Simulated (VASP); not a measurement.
Wanted: the native input for a VASP 6.6.1 run.

- Task: single point
- Functional: PBE
- Potentials or basis: VASP PAW PBE potentials, release 64 (Au, Te, Si, Al, Sn_d)
- Cutoff: 520 eV
- k mesh: 4 × 4 × 1
- Occupations: fermi-dirac, width 0.05 eV
- Spin: no spin polarisation
- Dipole correction: no
- Further INCAR settings: ALGO = Fast; EDIFF = 1e-06; NBANDS = 48

The structure of Al6Si4SnTe2Au (a cell with a defect) lies in POSCAR:

```
Al6Si4SnTe2Au
1.0
    1.9791280000      3.7945950000      0.0825590000
   -2.1303540000      3.8819050000      0.1098760000
   -0.0594060000     -2.1122140000     16.8096530000
Au Te Si Al Sn
1 2 4 6 1
Direct
    0.0172649228      0.0179213946      0.0062212167
    0.5019466351      0.4305521146      0.3099892332
    0.5730913754      0.5750092861      0.7004655259
    0.1805899835      0.0541076181      0.3968170279
    0.8518918955      0.8496965520      0.6035359206
    0.7692202386      0.7646318367      0.2048752737
    0.2150961752      0.2657433310      0.7942042028
    0.6994004577      0.6304506932      0.0406503214
    0.2184376549      0.3239677881      0.9327173334
    0.8076790614      0.8342597548      0.4460263219
    0.1728974786      0.2049874530      0.5593778501
    0.0880435992      0.0328867363      0.1586567400
    0.9674086998      0.9062090135      0.8589813891
    0.3581119514      0.3905406448      0.0937374252
```

The cell was built by a generator and needn't be a form met in nature.

One way to write it, as run:

INCAR

```
  PREC = Accurate
  ENCUT = 520
  EDIFF = 1E-6
  ISMEAR = -1
  SIGMA = 0.05
  LREAL = F
  LASPH = T
  NELM = 100
  ALGO = Fast
  ISIF = 2
  LWAVE = F
  LCHARG = F
  GGA = PE
  NBANDS = 48
```

KPOINTS

```
regular mesh
0
Gamma
  4 4 1
```

Potentials or basis: VASP PAW PBE potentials, release 64 (Au, Te, Si, Al, Sn_d).

Run with:

```bash
$ cat potpaw_PBE.64/Au/POTCAR potpaw_PBE.64/Te/POTCAR potpaw_PBE.64/Si/POTCAR potpaw_PBE.64/Al/POTCAR potpaw_PBE.64/Sn_d/POTCAR > POTCAR
$ mpirun -np 1 vasp_std > vasp.out
```

It gave:

```yaml
Pressure: 13.1 GPa
Largest_force: 3.293 eV/Å
Band_gap_on_the_k_mesh: none (metal or under the smearing width)
```

Caveat: the k mesh is coarse (spacing up to 0.44 Å⁻¹), so the values aren't converged.

Run time: 2.3 min on 1 thread of AMD EPYC 9R45 96-Core Processor (Zen 5) (shared host), peak memory 0.43 GiB.
